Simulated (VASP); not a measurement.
Method: PBE GGA, VASP's PBE PAW potentials (set 64) (plane waves; VASP).

A VASP calculation is set up with these files.

**INCAR**
```
# general
SYSTEM   =  HgTe
PREC     =  Accurate
ENCUT    =  400
LREAL    =  .FALSE.
LASPH    =  .TRUE.

# electronic loop
EDIFF    =  1E-6
NELM     =  100
ALGO     =  Normal
LMAXMIX  =  6

# smearing
ISMEAR   =  0
SIGMA    =  0.05

# functional
GGA      =  PE

# ions
ISIF     =  2

# output
LWAVE    =  .FALSE.
LCHARG   =  .FALSE.
```

POSCAR:
```
HgTe
1
    0.0000000000     3.1837820000     3.2915700000
    3.3232300000     0.0000000000     3.2915700000
    3.3232300000     3.1837820000     0.0000000000
Hg Te
1 1
Direct
  0.0000000000   0.0000000000   0.0000000000
  0.2452560000   0.2547440000   0.2547440000
```

KPOINTS:
```
Automatic mesh
0
Gamma
6 6 6
0 0 0
```

POTCAR, in this order: Hg Te (PBE.64 set). Program: vasp_std.

Unless said otherwise, spin-orbit coupling is left out, though it shifts the bands of the heavy elements here.

Problem. Estimate the energy per atom (σ→0), pressure, largest force, band gap (on the k-mesh).

Solution. 
```
Item                              Result
------------------------  --------------
energy per atom (σ→0)     -1.804 eV/atom
band gap (on the k-mesh)         0.10 eV
pressure                        2.24 GPa
largest force                 0.115 eV/Å
```

### OSZICAR
```
...
DAV:   7    -0.360962497273E+01    0.65883E-02   -0.11061E-01  2018   0.260E+00    0.219E+00
DAV:   8    -0.360892375654E+01    0.70122E-03   -0.11387E-02  1868   0.143E+00    0.589E-01
DAV:   9    -0.360896448267E+01   -0.40726E-04   -0.86161E-04  2103   0.369E-01    0.136E-01
DAV:  10    -0.360899525348E+01   -0.30771E-04   -0.98157E-05  1968   0.984E-02    0.534E-02
DAV:  11    -0.360901156785E+01   -0.16314E-04   -0.43109E-05  1913   0.574E-02    0.383E-02
DAV:  12    -0.360900948340E+01    0.20844E-05   -0.54052E-06  2123   0.231E-02    0.198E-02
DAV:  13    -0.360900938043E+01    0.10297E-06   -0.51092E-07  1169   0.445E-03
   1 F= -.36090094E+01 E0= -.36089574E+01  d E =-.104035E-03
```

The compound is HgTe in the zinc blende structure. The cell was not relaxed at this level: it is strained from cubic to orthorhombic, and atoms are displaced from their ideal sites. Undistorted zinc blende HgTe is a zero-gap semimetal; the small gap on the k-mesh is a splitting at Γ that comes from the distortion.
